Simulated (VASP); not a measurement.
OSZICAR of a VASP run on SrTe (rock salt):

OSZICAR:
```
       N       E                     dE             d eps       ncg     rms          rms(c)
DAV:   1     0.717127399888E+02    0.71713E+02   -0.73281E+03  1344   0.118E+03
DAV:   2    -0.373140822655E+01   -0.75444E+02   -0.70124E+02  1672   0.214E+02
DAV:   3    -0.724417436403E+01   -0.35128E+01   -0.34741E+01  1864   0.419E+01
DAV:   4    -0.739009069116E+01   -0.14592E+00   -0.14579E+00  1908   0.797E+00
DAV:   5    -0.739271027557E+01   -0.26196E-02   -0.26194E-02  1856   0.999E-01    0.353E+01
DAV:   6    -0.731206033856E+01    0.80650E-01   -0.65951E-02  1548   0.200E+00    0.209E+01
DAV:   7    -0.728849163812E+01    0.23569E-01   -0.86686E-02  1860   0.251E+00    0.641E-01
DAV:   8    -0.728727106486E+01    0.12206E-02   -0.64546E-03  1600   0.507E-01    0.174E-01
DAV:   9    -0.728732893346E+01   -0.57869E-04   -0.33131E-04  1832   0.135E-01    0.607E-02
DAV:  10    -0.728733531744E+01   -0.63840E-05   -0.22786E-05  1696   0.380E-02    0.295E-02
DAV:  11    -0.728733874022E+01   -0.34228E-05   -0.31359E-06  1648   0.156E-02    0.636E-03
DAV:  12    -0.728733874017E+01    0.44565E-10   -0.45956E-07  1012   0.644E-03
   1 F= 0.19742593E+01 E0= 0.19743105E+01  d E =0.197426E+01
```

### Question
Which electronic solver shows in the log?

### Answer
It is blocked Davidson (ALGO = Normal, or the opening steps of other solvers). The INCAR had ALGO = Normal.

### Question
Can the final energy be trusted as converged?

### Answer
Self-consistency was reached. It stopped with EDIFF = 1E-6, NELM = 100, NSW = 40 and EDIFFG = -0.02 after 1 ionic step (PBEsol GGA, plane waves, VASP's PBE PAW potentials (set 64)).

The compound is SrTe in the rock salt structure. This run relaxes it under an external pressure of 30 GPa (PSTRESS = 300), so F in the last line is the enthalpy, with the pV term included, while the DAV lines give the energy without it.
